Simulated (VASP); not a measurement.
Consider the following.

```
Co
1.0
    1.23155    -2.13311     0.00000
    1.23155     2.13311     0.00000
    0.00000     0.00000     4.01574
Co
2
Direct
  0.33333   0.66667   0.25000
  0.66667   0.33333   0.75000
```
Starting moments (μB, in the order of the record's atoms Co Co): 1.7 1.7.

The numbers are results of r2SCAN meta-GGA, VASP's PBE PAW potentials (set 64) (plane waves; VASP), not measurements. Numerical set-up: 480 eV cut-off, 24×24×12 Γ-centred mesh, first-order Methfessel-Paxton smearing of 0.10 eV, potentials Co.

Each row applies one change to this cell, which was relaxed at other settings and keeps the small stress of the first row; at a fixed cut-off the stress holds a Pulay part, so it need not integrate to ΔE exactly. Stress is in GPa, positive when the cell is compressed.

| change | ΔE (meV/atom) | σxx | σyy | σzz | largest shear component, with its sign (GPa) | largest force (eV/Å) | moment (μB) |
|---|---|---|---|---|---|---|---|
| none | 0.0 | 2.12 | 2.12 | 0.81 | 0.00 | 0.000 | 3.48 |
| uniaxial strain of +0.5 % along z | 0.0 | 1.48 | 1.48 | -1.16 | 0.00 | 0.000 | 3.50 |
| uniaxial strain of -0.5 % along z | 0.6 | 2.79 | 2.79 | 2.89 | 0.00 | 0.000 | 3.47 |
| uniaxial strain of +1.0 % along z | 0.7 | 0.88 | 0.88 | -2.99 | 0.00 | 0.000 | 3.51 |
| uniaxial strain of -1.0 % along z | 2.0 | 3.48 | 3.48 | 5.11 | 0.00 | 0.000 | 3.46 |
| uniaxial strain of +1.5 % along z | 2.0 | 0.29 | 0.29 | -4.70 | 0.00 | 0.000 | 3.53 |
| uniaxial strain of -1.5 % along z | 4.1 | 4.17 | 4.17 | 7.45 | 0.00 | 0.000 | 3.45 |
| uniaxial strain of +2.0 % along z | 3.7 | -0.27 | -0.27 | -6.42 | 0.00 | 0.000 | 3.54 |
| uniaxial strain of -2.0 % along z | 7.0 | 4.87 | 4.87 | 9.91 | 0.00 | 0.000 | 3.44 |
| uniaxial strain of +2.5 % along z | 6.1 | -0.80 | -0.80 | -8.20 | 0.00 | 0.000 | 3.55 |
| uniaxial strain of -2.5 % along z | 10.7 | 5.61 | 5.61 | 12.39 | 0.00 | 0.000 | 3.42 |
| uniaxial strain of +3.0 % along z | 9.1 | -1.34 | -1.34 | -9.94 | 0.00 | 0.000 | 3.56 |
| uniaxial strain of -3.0 % along z | 15.2 | 6.37 | 6.37 | 14.87 | 0.00 | 0.000 | 3.40 |

Failed runs are left out, and for metals the shear rows, which the mesh's noise covers.

The compound is Co in the hcp structure. The spin order is the one that the start imposed; others were not tried in this run.
